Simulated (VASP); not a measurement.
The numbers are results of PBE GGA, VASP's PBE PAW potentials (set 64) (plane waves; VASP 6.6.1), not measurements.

VASP input:

KPOINTS:
```
kpoints
0
Gamma
 1 1 1
0 0 0
```

**INCAR**
```
! general
SYSTEM  = Zn36HO35
PREC    = Normal
ENCUT   = 400   ! plane-wave cut-off (eV)
LREAL   = Auto
LASPH   = .TRUE.   ! aspherical one-centre terms
ISYM    = 0
NELECT  = 644.0

! electronic loop
EDIFF   = 1E-5   ! SCF stop (eV)
NELM    = 100   ! most electronic steps
NELMIN  = 4
ALGO    = Fast   ! Davidson, then RMM-DIIS
LMAXMIX = 4   ! l cut-off of mixed one-centre charges

! smearing
ISMEAR  = 0
SIGMA   = 0.05

! functional
GGA     = PE   ! PBE

! ions
IBRION  = 2
NSW     = 60   ! most ionic steps
ISIF    = 2   ! forces and stress, cell fixed
EDIFFG  = -0.03

! output
LWAVE   = .FALSE.
LCHARG  = .FALSE.
```

**POSCAR**
```
Zn36HO35
1.0
  4.9323206922  -8.5430313976   0.0000000000
  4.9323206922   8.5430313976   0.0000000000
  0.0000000000   0.0000000000  10.5847753715
Zn O H
36 35 1
Cartesian
  1.6441052533  -0.9492247616   2.6461938429
  1.6441052533   0.9492247616   0.0000000000
  1.6441052533  -0.9492247616   7.9385815286
  1.6441052533   0.9492247616   5.2923876857
  3.2882105066   1.8984495232   2.6461938429
  3.2882154389   3.7969075895   0.0000000000
  3.2882105066   1.8984495232   7.9385815286
  3.2882154389   3.7969075895   5.2923876857
  4.9323206922   4.7461323511   2.6461938429
  4.9323206922   6.6445818744   0.0000000000
  4.9323206922   4.7461323511   7.9385815286
  4.9323206922   6.6445818744   5.2923876857
  3.2882154389  -3.7969075895   2.6461938429
  3.2882105066  -1.8984495232   0.0000000000
  3.2882154389  -3.7969075895   7.9385815286
  3.2570135782  -1.8755114839   5.3396381230
  4.9474629167  -0.9496091980   2.6053260252
  4.9323206922   0.9492333047   0.0000000000
  4.9323206922  -0.9492333047   7.9385815286
  4.8817594728   0.9213061350   5.2923559314
  6.5764308778   1.8984495232   2.6461938429
  6.5764259455   3.7969075895   0.0000000000
  6.5764308778   1.8984495232   7.9385815286
  6.5764259455   3.7969075895   5.2923876857
  4.9323206922  -6.6445818744   2.6461938429
  4.9323206922  -4.7461323511   0.0000000000
  4.9323206922  -6.6445818744   7.9385815286
  4.9323206922  -4.7461323511   5.2923876857
  6.5764259455  -3.7969075895   2.6461938429
  6.5764308778  -1.8984495232   0.0000000000
  6.5764259455  -3.7969075895   7.9385815286
  6.6145774460  -1.9269490760   5.3106464233
  8.2205361311  -0.9492247616   2.6461938429
  8.2205361311   0.9492247616   0.0000000000
  8.2205361311  -0.9492247616   7.9385815286
  8.2205361311   0.9492247616   5.2923876857
  1.6441052533  -0.9492247616   4.6678859388
  1.6441052533   0.9492247616   2.0216920960
  1.6441052533  -0.9492247616   9.9602736246
  1.6441052533   0.9492247616   7.3140797817
  3.2882105066   1.8984495232   4.6678859388
  3.2882154389   3.7969075895   2.0216920960
  3.2882105066   1.8984495232   9.9602736246
  3.2882154389   3.7969075895   7.3140797817
  4.9323206922   4.7461323511   4.6678859388
  4.9323206922   6.6445818744   2.0216920960
  4.9323206922   4.7461323511   9.9602736246
  4.9323206922   6.6445818744   7.3140797817
  3.2882154389  -3.7969075895   4.6678859388
  3.2882105066  -1.8984495232   2.0216920960
  3.2882154389  -3.7969075895   9.9602736246
  3.2882105066  -1.8984495232   7.3140797817
  4.9323206922   0.9492333047   2.0216920960
  4.9323206922  -0.9492333047   9.9602736246
  4.9323206922   0.9492333047   7.3140797817
  6.5764308778   1.8984495232   4.6678859388
  6.5764259455   3.7969075895   2.0216920960
  6.5764308778   1.8984495232   9.9602736246
  6.5764259455   3.7969075895   7.3140797817
  4.9323206922  -6.6445818744   4.6678859388
  4.9323206922  -4.7461323511   2.0216920960
  4.9323206922  -6.6445818744   9.9602736246
  4.9323206922  -4.7461323511   7.3140797817
  6.5764259455  -3.7969075895   4.6678859388
  6.5764308778  -1.8984495232   2.0216920960
  6.5764259455  -3.7969075895   9.9602736246
  6.5764308778  -1.8984495232   7.3140797817
  8.2205361311  -0.9492247616   4.6678859388
  8.2205361311   0.9492247616   2.0216920960
  8.2205361311  -0.9492247616   9.9602736246
  8.2205361311   0.9492247616   7.3140797817
  4.9465898960  -0.9659691032   4.7090712998
```

POTCAR, in this order: Zn O H (PBE.64 set). Program: vasp_gam.

Output

**OUTCAR**
```
 ion  position               nearest neighbor table
   1  0.222  0.111  0.250-  50 2.00  46 2.00  38 2.00  37 2.02
   2  0.111  0.222  0.000-  43 2.00  62 2.00  39 2.00  38 2.02
   3  0.222  0.111  0.750-  52 2.00  48 2.00  40 2.00  39 2.02
   4  0.111  0.222  0.500-  41 2.00  60 2.00  37 2.00  40 2.02
   5  0.222  0.444  0.250-  38 2.00  53 2.00  42 2.00  41 2.02
   6  0.111  0.556  0.000-  47 2.00  66 2.00  43 2.00  42 2.02
   7  0.222  0.444  0.750-  40 2.00  55 2.00  44 2.00  43 2.02
   8  0.111  0.556  0.500-  45 2.00  64 2.00  41 2.00  44 2.02
   9  0.222  0.778  0.250-  42 2.00  57 2.00  46 2.00  45 2.02
  10  0.111  0.889  0.000-  39 2.00  70 2.00  47 2.00  46 2.02
  11  0.222  0.778  0.750-  44 2.00  59 2.00  48 2.00  47 2.02
  12  0.111  0.889  0.500-  37 2.00  68 2.00  45 2.00  48 2.02
  13  0.556  0.111  0.250-  61 2.00  57 2.00  50 2.00  49 2.02
  14  0.444  0.222  0.000-  39 2.00  54 2.00  51 2.00  50 2.02
  15  0.556  0.111  0.750-  63 2.00  59 2.00  52 2.00  51 2.02
  16  0.440  0.220  0.504-  52 1.97  37 1.98  49 2.04
  17  0.557  0.446  0.246-  65 1.97  53 1.99  50 2.00
  18  0.444  0.556  0.000-  43 2.00  58 2.00  54 2.00  53 2.02
  19  0.556  0.444  0.750-  52 2.00  67 2.00  55 2.00  54 2.02
  20  0.441  0.549  0.500-  41 1.97  55 2.02  56 2.05
  21  0.556  0.778  0.250-  69 2.00  53 2.00  57 2.00  56 2.02
  22  0.444  0.889  0.000-  47 2.00  51 2.00  58 2.00  57 2.02
  23  0.556  0.778  0.750-  71 2.00  55 2.00  59 2.00  58 2.02
  24  0.444  0.889  0.500-  45 2.00  49 2.00  56 2.00  59 2.02
  25  0.889  0.111  0.250-  38 2.00  69 2.00  61 2.00  60 2.02
  26  0.778  0.222  0.000-  51 2.00  66 2.00  62 2.00  61 2.02
  27  0.889  0.111  0.750-  40 2.00  71 2.00  63 2.00  62 2.02
  28  0.778  0.222  0.500-  49 2.00  64 2.00  60 2.00  63 2.02
  29  0.889  0.444  0.250-  61 2.00  42 2.00  65 2.00  64 2.02
  30  0.778  0.556  0.000-  70 2.00  54 2.00  66 2.00  65 2.02
  31  0.889  0.444  0.750-  63 2.00  44 2.00  67 2.00  66 2.02
  32  0.783  0.558  0.502-  64 1.98  68 1.99  67 2.00
  33  0.889  0.778  0.250-  65 2.00  46 2.00  69 2.00  68 2.02
  34  0.778  0.889  0.000-  58 2.00  62 2.00  70 2.00  69 2.02
  35  0.889  0.778  0.750-  67 2.00  48 2.00  71 2.00  70 2.02
  36  0.778  0.889  0.500-  56 2.00  60 2.00  68 2.00  71 2.02
  37  0.222  0.111  0.441-  16 1.98  12 2.00   4 2.00   1 2.02
  38  0.111  0.222  0.191-   5 2.00  25 2.00   1 2.00   2 2.02
  39  0.222  0.111  0.941-  14 2.00  10 2.00   2 2.00   3 2.02
...
```

### OSZICAR
```
...
DAV:   1    -0.313822092971E+03    0.18923E-02   -0.36704E+00   784   0.334E+00    0.218E-01
RMM:   2    -0.313824992550E+03   -0.28996E-02   -0.31857E-02   772   0.391E-01    0.152E-01
RMM:   3    -0.313825182718E+03   -0.19017E-03   -0.41913E-03   772   0.142E-01    0.802E-02
RMM:   4    -0.313825175251E+03    0.74667E-05   -0.58304E-04   769   0.557E-02    0.580E-02
RMM:   5    -0.313825163863E+03    0.11388E-04   -0.15489E-04   721   0.266E-02    0.107E-02
RMM:   6    -0.313825167181E+03   -0.33177E-05   -0.33956E-05   527   0.102E-02
  20 F= -.31382517E+03 E0= -.31382517E+03  d E =-.171907E-02
       N       E                     dE             d eps       ncg     rms          rms(c)
DAV:   1    -0.313811932594E+03    0.13231E-01   -0.14740E+01   780   0.669E+00    0.433E-01
RMM:   2    -0.313823875623E+03   -0.11943E-01   -0.13078E-01   772   0.797E-01    0.307E-01
RMM:   3    -0.313824676797E+03   -0.80117E-03   -0.17370E-02   772   0.292E-01    0.163E-01
RMM:   4    -0.313824646266E+03    0.30532E-04   -0.23406E-03   773   0.112E-01    0.120E-01
RMM:   5    -0.313824593956E+03    0.52310E-04   -0.66192E-04   770   0.548E-02    0.214E-02
RMM:   6    -0.313824607373E+03   -0.13417E-04   -0.14216E-04   727   0.211E-02    0.163E-02
RMM:   7    -0.313824605096E+03    0.22772E-05   -0.20605E-05   492   0.955E-03
  21 F= -.31382461E+03 E0= -.31382461E+03  d E =-.115698E-02
       N       E                     dE             d eps       ncg     rms          rms(c)
DAV:   1    -0.313820714192E+03    0.38932E-02   -0.55861E+00   780   0.413E+00    0.265E-01
RMM:   2    -0.313825101266E+03   -0.43871E-02   -0.47758E-02   772   0.471E-01    0.168E-01
RMM:   3    -0.313825392335E+03   -0.29107E-03   -0.60093E-03   772   0.167E-01    0.887E-02
RMM:   4    -0.313825390236E+03    0.20991E-05   -0.80029E-04   774   0.670E-02    0.638E-02
RMM:   5    -0.313825375454E+03    0.14782E-04   -0.19763E-04   741   0.313E-02    0.146E-02
RMM:   6    -0.313825380144E+03   -0.46904E-05   -0.49182E-05   583   0.122E-02
  22 F= -.31382538E+03 E0= -.31382538E+03  d E =-.193203E-02
       N       E                     dE             d eps       ncg     rms          rms(c)
DAV:   1    -0.313825730523E+03   -0.35507E-03   -0.38094E-01   808   0.104E+00    0.638E-02
RMM:   2    -0.313825976979E+03   -0.24646E-03   -0.27262E-03   772   0.115E-01    0.436E-02
RMM:   3    -0.313825993824E+03   -0.16845E-04   -0.35158E-04   751   0.406E-02    0.228E-02
RMM:   4    -0.313825993327E+03    0.49746E-06   -0.49369E-05   597   0.160E-02
  23 F= -.31382599E+03 E0= -.31382599E+03  d E =-.613182E-03
       N       E                     dE             d eps       ncg     rms          rms(c)
DAV:   1    -0.313824822537E+03    0.11713E-02   -0.34346E+00   774   0.313E+00    0.195E-01
RMM:   2    -0.313827112695E+03   -0.22902E-02   -0.25135E-02   772   0.351E-01    0.138E-01
RMM:   3    -0.313827273006E+03   -0.16031E-03   -0.33094E-03   772   0.126E-01    0.722E-02
RMM:   4    -0.313827270592E+03    0.24139E-05   -0.46257E-04   760   0.489E-02    0.508E-02
RMM:   5    -0.313827264538E+03    0.60541E-05   -0.12206E-04   697   0.235E-02    0.784E-03
RMM:   6    -0.313827267188E+03   -0.26502E-05   -0.25677E-05   502   0.890E-03
  24 F= -.31382727E+03 E0= -.31382727E+03  d E =-.188704E-02
       N       E                     dE             d eps       ncg     rms          rms(c)
DAV:   1    -0.313817958164E+03    0.93064E-02   -0.13812E+01   772   0.628E+00    0.389E-01
RMM:   2    -0.313827466203E+03   -0.95080E-02   -0.10390E-01   772   0.716E-01    0.277E-01
RMM:   3    -0.313828132910E+03   -0.66671E-03   -0.13755E-02   772   0.259E-01    0.146E-01
RMM:   4    -0.313828125862E+03    0.70480E-05   -0.18750E-03   777   0.984E-02    0.104E-01
RMM:   5    -0.313828094884E+03    0.30978E-04   -0.50814E-04   765   0.483E-02    0.160E-02
RMM:   6    -0.313828104860E+03   -0.99758E-05   -0.10135E-04   680   0.182E-02    0.130E-02
RMM:   7    -0.313828103579E+03    0.12806E-05   -0.16423E-05   474   0.859E-03
  25 F= -.31382810E+03 E0= -.31382810E+03  d E =-.272343E-02
       N       E                     dE             d eps       ncg     rms          rms(c)
DAV:   1    -0.313827282544E+03    0.82232E-03   -0.27174E+00   824   0.278E+00    0.175E-01
RMM:   2    -0.313829297174E+03   -0.20146E-02   -0.21737E-02   772   0.318E-01    0.122E-01
RMM:   3    -0.313829447447E+03   -0.15027E-03   -0.28447E-03   772   0.115E-01    0.633E-02
RMM:   4    -0.313829447945E+03   -0.49816E-06   -0.38106E-04   760   0.447E-02    0.483E-02
RMM:   5    -0.313829440922E+03    0.70227E-05   -0.10234E-04   689   0.214E-02    0.900E-03
RMM:   6    -0.313829443151E+03   -0.22291E-05   -0.21489E-05   487   0.819E-03
  26 F= -.31382944E+03 E0= -.31382944E+03  d E =-.133957E-02
       N       E                     dE             d eps       ncg     rms          rms(c)
DAV:   1    -0.313829336677E+03    0.10425E-03   -0.48825E-01   832   0.118E+00    0.755E-02
RMM:   2    -0.313829702194E+03   -0.36552E-03   -0.39063E-03   772   0.134E-01    0.508E-02
RMM:   3    -0.313829730801E+03   -0.28607E-04   -0.50661E-04   759   0.482E-02    0.260E-02
RMM:   4    -0.313829731798E+03   -0.99716E-06   -0.68831E-05   649   0.191E-02
  27 F= -.31382973E+03 E0= -.31382973E+03  d E =-.162822E-02
       N       E                     dE             d eps       ncg     rms          rms(c)
DAV:   1    -0.313828609024E+03    0.11218E-02   -0.19529E+00   790   0.235E+00    0.150E-01
RMM:   2    -0.313830023159E+03   -0.14141E-02   -0.15175E-02   772   0.265E-01    0.102E-01
RMM:   3    -0.313830130318E+03   -0.10716E-03   -0.19771E-03   772   0.956E-02    0.520E-02
RMM:   4    -0.313830133013E+03   -0.26951E-05   -0.27272E-04   756   0.378E-02    0.391E-02
RMM:   5    -0.313830129044E+03    0.39688E-05   -0.67151E-05   640   0.175E-02
  28 F= -.31383013E+03 E0= -.31383013E+03  d E =-.202547E-02
       N       E                     dE             d eps       ncg     rms          rms(c)
DAV:   1    -0.313830550544E+03   -0.41753E-03   -0.76325E-01   796   0.157E+00    0.113E-01
RMM:   2    -0.313831403426E+03   -0.85288E-03   -0.92224E-03   772   0.201E-01    0.701E-02
RMM:   3    -0.313831460684E+03   -0.57258E-04   -0.11723E-03   773   0.743E-02    0.378E-02
RMM:   4    -0.313831459558E+03    0.11257E-05   -0.14789E-04   739   0.290E-02    0.290E-02
RMM:   5    -0.313831454814E+03    0.47435E-05   -0.37234E-05   563   0.136E-02
  29 F= -.31383145E+03 E0= -.31383145E+03  d E =-.132577E-02
       N       E                     dE             d eps       ncg     rms          rms(c)
DAV:   1    -0.313830281340E+03    0.11782E-02   -0.16184E+00   796   0.229E+00    0.167E-01
RMM:   2    -0.313832075252E+03   -0.17939E-02   -0.19452E-02   772   0.292E-01    0.104E-01
RMM:   3    -0.313832194861E+03   -0.11961E-03   -0.24717E-03   773   0.108E-01    0.553E-02
RMM:   4    -0.313832192157E+03    0.27049E-05   -0.31108E-04   760   0.422E-02    0.426E-02
RMM:   5    -0.313832181944E+03    0.10213E-04   -0.78910E-05   674   0.197E-02    0.138E-02
RMM:   6    -0.313832184112E+03   -0.21685E-05   -0.22854E-05   496   0.835E-03
  30 F= -.31383218E+03 E0= -.31383218E+03  d E =-.205507E-02
       N       E                     dE             d eps       ncg     rms          rms(c)
DAV:   1    -0.313832104659E+03    0.77285E-04   -0.10151E+00   804   0.186E+00    0.124E-01
RMM:   2    -0.313833158926E+03   -0.10543E-02   -0.11413E-02   772   0.228E-01    0.749E-02
RMM:   3    -0.313833229751E+03   -0.70825E-04   -0.14676E-03   772   0.836E-02    0.423E-02
RMM:   4    -0.313833227907E+03    0.18440E-05   -0.18063E-04   748   0.325E-02    0.312E-02
RMM:   5    -0.313833221969E+03    0.59375E-05   -0.45254E-05   605   0.152E-02
  31 F= -.31383322E+03 E0= -.31383322E+03  d E =-.103786E-02
```

OUTCAR:
```
------------------------ aborting loop because EDIFF is reached ----------------------------------------
  FORCE on cell =-STRESS in cart. coord.  units (eV):
  Direction    XX          YY          ZZ          XY          YZ          ZX
  --------------------------------------------------------------------------------------
  Total       -9.2816783     -8.7613444     -8.9096815      0.0032830      0.0007472      0.0009285
  in kB      -16.6710189    -15.7364361    -16.0028676      0.0058966      0.0013421      0.0016678
  external PRESSURE =     -16.1367742 kB  Pullay stress =       0.0000000 kB
  volume of cell :      892.02
      direct lattice vectors                 reciprocal lattice vectors
     4.932320692 -8.543031398  0.000000000     0.101372160 -0.058527234  0.000000000
     4.932320692  8.543031398  0.000000000     0.101372160  0.058527234  0.000000000
     0.000000000  0.000000000 10.584775371     0.000000000  0.000000000  0.094475316
  FREE ENERGIE OF THE ION-ELECTRON SYSTEM (eV)
  ---------------------------------------------------
  free  energy   TOTEN  =      -313.8332219692 eV

  energy  without entropy=     -313.8332219692  energy(sigma->0) =     -313.83322197

 reached required accuracy - stopping structural energy minimisation
```
(Selected blocks of OUTCAR.)

CONTCAR:
```
Zn36HO35
   1.00000000000000
     4.9323206922000002   -8.5430313976000001    0.0000000000000000
     4.9323206922000002    8.5430313976000001    0.0000000000000000
     0.0000000000000000    0.0000000000000000   10.5847753714999993
  Zn              O               H
    36    35     1
Direct
     0.2196005046898767    0.1096646490333072    0.2507130977963186
     0.1113099610177869    0.2221824928996351    0.9996448713641530
     0.2215789756028143    0.1103357004084280    0.7503922877181040
     0.1099322712467257    0.2217410304658056    0.5016703930502774
     0.2197314763968432    0.4431508059249792    0.2510777059342483
     0.1110450342835487    0.5556233614691762    0.0009725450515453
     0.2214368224512417    0.4442851616922890    0.7506129025227005
     0.1113041521653935    0.5563438067075217    0.5007500397890341
     0.2220509022727002    0.7776606995508957    0.2494602598023944
     0.1110338923144590    0.8884896227824591    0.0003971094759732
     0.2221442142750795    0.7776024273421153    0.7510949615179382
     0.1113801299375652    0.8887484211774936    0.5004923025650807
     0.5572908894812958    0.1098778610379624    0.2507864511212256
     0.4420550289409177    0.2171444606453287    0.9998447235558940
     0.5560197068972642    0.1106106784330741    0.7503954074943028
     0.4440456461476874    0.2209532512720242    0.5035560905191294
     0.5551641074319225    0.4441085488312364    0.2186311114581394
     0.4420252512013685    0.5578266574581728    0.9999497050255329
     0.5551237122165934    0.4442750406874670    0.7580076198676977
     0.4440471786819298    0.5563819084215700    0.5038287484427587
     0.5572251794558248    0.7805317884044958    0.2510572387737378
     0.4441417574671873    0.8885994598652961    0.0005325138602046
     0.5559347464607888    0.7786870190021755    0.7504752286945936
     0.4438950037908505    0.8886623352687075    0.5005123855696003
     0.8894346906194708    0.1113033317733503    0.2483750984748390
     0.7780418042209409    0.2218261157757450    0.9995316893018114
     0.8893298257986826    0.1111097307286256    0.7509479391704552
     0.7788951065702819    0.2212895718709580    0.5017073729984515
     0.8896087040005173    0.4426308019434427    0.2510834875371357
     0.7822324981366385    0.5575429827856934    0.9998951172864157
     0.8891670236674536    0.4439932625121099    0.7506599907055288
     0.7790410470190111    0.5562723243115013    0.5040305286531978
     0.8897996885045563    0.7799905065959781    0.2509720160463439
     0.7779903562468812    0.8891011578370211    0.9997610102506586
     0.8892649265590308    0.7783546347411622    0.7505737867932033
     0.7788356095445067    0.8908969137847270    0.5016190994528539
     0.2259391697555766    0.1142284942396584    0.4408545900534948
     0.1121497698584397    0.2227352605731643    0.1895704272155037
     0.2221979547839073    0.1105369286492523    0.9394141038305545
     0.1117480311399328    0.2224318423702109    0.6899006335607125
     0.2258905656517815    0.4453555396599501    0.4411918619388839
     0.1105958943698474    0.5550096584698647    0.1908403005870425
     0.2221362549704894    0.4447335607453212    0.9396770739556963
     0.1108835684208554    0.5554592546364904    0.6892817815069867
     0.2222268485486273    0.7779045116175251    0.4389962254352795
     0.1106550325178674    0.8887497836479527    0.1903511678101865
     0.2221119545780389    0.7775134164105595    0.9402442942398048
     0.1109806190799500    0.8885818795371435    0.6890430404707525
     0.5554207539974207    0.1142353062709932    0.4409605553456306
     0.4436673839187371    0.2203441944043194    0.1928500478277814
     0.5554607180992922    0.1106618936888232    0.9394587641181263
     0.4460174768681345    0.2249488800776055    0.6900574132367339
     0.4437585952688161    0.5564845196245580    0.1930081825333559
     0.5552976429731398    0.4441526696322975    0.9478177473580764
     0.4457287981055943    0.5542882815139678    0.6903354696802637
     0.5551952905879880    0.7744531952073525    0.4411827765962861
     0.4446666885300627    0.8888953680781272    0.1905387785958370
     0.5554192588017163    0.7777311362642895    0.9395235485073444
     0.4442654016501731    0.8887960661555222    0.6890848029411899
     0.8893725533376643    0.1113363982692035    0.4382972758247201
     0.7776833503918497    0.2222893709658832    0.1894891609507457
     0.8892900773526532    0.1110473106830323    0.9398987286536500
     0.7779779975030157    0.2221468646183213    0.6899514702082458
     0.8856889038361275    0.4448696226217834    0.4412299505838553
     0.7789754952727111    0.5560063718811511    0.1929910556801689
     0.8890696618470552    0.4444295989765376    0.9396682451410113
     0.7746424061982041    0.5538467547263904    0.6904866079996929
     0.8857343795703995    0.7741997534851692    0.4411416082202143
     0.7777055544509822    0.8884637861282887    0.1897356596845058
     0.8889195515097530    0.7774537812648290    0.9395396706587413
     0.7778548858613979    0.8887840758526032    0.6898875807461750
     0.5550356846761684    0.4446951456099257    0.4617025606613543
```

At this cut-off the stress carries a Pulay error, which pulls relaxed volumes low. The cell is charged, with a uniform compensating background. The supercell is sampled at Γ alone, which is coarse: total energies, pressure and levels can be off, energies of defects by several tenths of an eV.

The cell is a supercell with a defect, built from ZnO (wurtzite): H_O, charge -1. The run is not spin-polarised, so no state with unpaired spins was tried.
